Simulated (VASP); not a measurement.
All values below come from LDA (Ceperley-Alder, Perdew-Zunger), VASP's LDA PAW potentials (set 64) (plane waves; VASP).

The input files of a VASP run:

File POSCAR:
```
Ta
1.0
 -1.6513748203   1.6513748203   1.6513748203
  1.6513748203  -1.6513748203   1.6513748203
  1.6513748203   1.6513748203  -1.6513748203
Ta
1
Cart
  0.0000000000   0.0000000000   0.0000000000
```

File KPOINTS:
```
Automatic mesh
0
Gamma
14 14 14
0 0 0
```

**INCAR**
```
PREC = Accurate
IBRION = 1   # quasi-Newton
ALGO = Normal
NELM = 100
ISIF = 2   # forces and stress, cell fixed
LWAVE = .FALSE.
ISMEAR = 1   # Methfessel-Paxton
EDIFFG = -0.001   # ionic stop
NSW = 30
ENCUT = 400
SYSTEM = Ta
LMAXMIX = 6   # l cut-off of mixed one-centre charges
LCHARG = .FALSE.
SIGMA = 0.1
LASPH = .TRUE.   # aspherical one-centre terms
EDIFF = 1E-8
LREAL = .FALSE.
```

POTCAR, in this order: Ta_pv (LDA.64 set). Program: vasp_std.

The run wrote:

**OSZICAR**
```
       N       E                     dE             d eps       ncg     rms          rms(c)
DAV:   1     0.363620895686E+02    0.36362E+02   -0.59083E+03  1880   0.969E+02
DAV:   2    -0.127446981791E+02   -0.49107E+02   -0.48252E+02  2399   0.216E+02
DAV:   3    -0.133071789284E+02   -0.56248E+00   -0.55647E+00  2170   0.240E+01
DAV:   4    -0.133105849437E+02   -0.34060E-02   -0.33921E-02  2146   0.153E+00
DAV:   5    -0.133106035341E+02   -0.18590E-04   -0.18588E-04  2145   0.999E-02    0.135E+01
DAV:   6    -0.129326445552E+02    0.37796E+00   -0.41933E-01  1941   0.750E+00    0.641E+00
DAV:   7    -0.128159688443E+02    0.11668E+00   -0.32042E-01  1960   0.619E+00    0.331E-01
DAV:   8    -0.128136446590E+02    0.23242E-02   -0.30702E-03  2046   0.765E-01    0.490E-02
DAV:   9    -0.128136381043E+02    0.65547E-05   -0.42873E-05  2032   0.712E-02    0.284E-02
DAV:  10    -0.128136379718E+02    0.13247E-06   -0.34656E-06  2219   0.243E-02    0.221E-03
DAV:  11    -0.128136379832E+02   -0.11418E-07   -0.66517E-08  2073   0.355E-03    0.356E-04
DAV:  12    -0.128136379852E+02   -0.19929E-08   -0.97248E-10  1098   0.342E-04
   1 F= -.12813638E+02 E0= -.12813737E+02  d E =-.128136E+02
```

File OUTCAR:
```
------------------------ aborting loop because EDIFF is reached ----------------------------------------
  FORCE on cell =-STRESS in cart. coord.  units (eV):
  Direction    XX          YY          ZZ          XY          YZ          ZX
  --------------------------------------------------------------------------------------
  Total       -0.9099090     -0.9099090     -0.9099090     -0.0000000     -0.0000000      0.0000000
  in kB      -80.9303790    -80.9303790    -80.9303790     -0.0000000     -0.0000000      0.0000000
  external PRESSURE =     -80.9303790 kB  Pullay stress =       0.0000000 kB
  volume of cell :       18.01
      direct lattice vectors                 reciprocal lattice vectors
    -1.651374820  1.651374820  1.651374820     0.000000000  0.302778021  0.302778021
     1.651374820 -1.651374820  1.651374820     0.302778021  0.000000000  0.302778021
     1.651374820  1.651374820 -1.651374820     0.302778021  0.302778021  0.000000000
 POSITION                                       TOTAL-FORCE (eV/Angst)
 -----------------------------------------------------------------------------------
      0.00000      0.00000      0.00000         0.000000     -0.000000      0.000000
 -----------------------------------------------------------------------------------
    total drift:                                0.000000     -0.000000      0.000000
  FREE ENERGIE OF THE ION-ELECTRON SYSTEM (eV)
  ---------------------------------------------------
  free  energy   TOTEN  =       -12.8136379852 eV

  energy  without entropy=      -12.8139335772  energy(sigma->0) =      -12.81373652

 reached required accuracy - stopping structural energy minimisation
```
(Selected blocks of OUTCAR.)

### OUTCAR
```
 val. band max:        5.3318902238   @ k =  -0.3571   0.4286   0.1429

 cond. band min:       5.3600442283   @ k =   0.0714   0.0714   0.0714


 Fermi energy:         5.3589064098

 k-point     1 :       0.0000    0.0000    0.0000
  band No.  band energies     occupation
      1     -27.5105      2.00000
      2     -27.5105      2.00000
      3     -27.5105      2.00000
      4      -2.4431      2.00000
      5       6.0633     -0.00000
      6       6.0633     -0.00000
      7       6.0633     -0.00000
      8       9.3218      0.00000
      9       9.3218      0.00000

 k-point     2 :       0.0714    0.0000    0.0000
  band No.  band energies     occupation
      1     -27.5750      2.00000
      2     -27.5303      2.00000
      3     -27.5108      2.00000
      4      -2.2142      2.00000
      5       5.9177     -0.00000
      6       6.0214     -0.00000
      7       6.2873     -0.00000
      8       9.0922      0.00000
      9       9.3232      0.00000

 k-point     3 :       0.1429    0.0000    0.0000
  band No.  band energies     occupation
      1     -27.7524      2.00000
      2     -27.5855      2.00000
      3     -27.5119      2.00000
      4      -1.5686      2.00000
      5       5.5363     -0.03088
      6       5.8241     -0.00000
      7       6.9477     -0.00000
      8       8.7186      0.00000
      9       9.3464      0.00000

 k-point     4 :       0.2143    0.0000    0.0000
  band No.  band energies     occupation
      1     -28.0006      2.00000
      2     -27.6643      2.00000
      3     -27.5134      2.00000
      4      -0.6412      2.00000
      5       5.0420      2.00007
      6       5.4515     -0.03126
      7       8.0087      0.00000
      8       8.6479      0.00000
      9       9.4324      0.00000

 k-point     5 :       0.2857    0.0000    0.0000
  band No.  band energies     occupation
      1     -28.2657      2.00000
      2     -27.7504      2.00000
      3     -27.5150      2.00000
...
```

Unless said otherwise, spin-orbit coupling is left out, though it shifts the bands of the heavy elements here.

The compound is Ta in the bcc structure. This cell is one point of a volume scan, at 1.04 of the reference volume. The start is the result of an earlier pass.
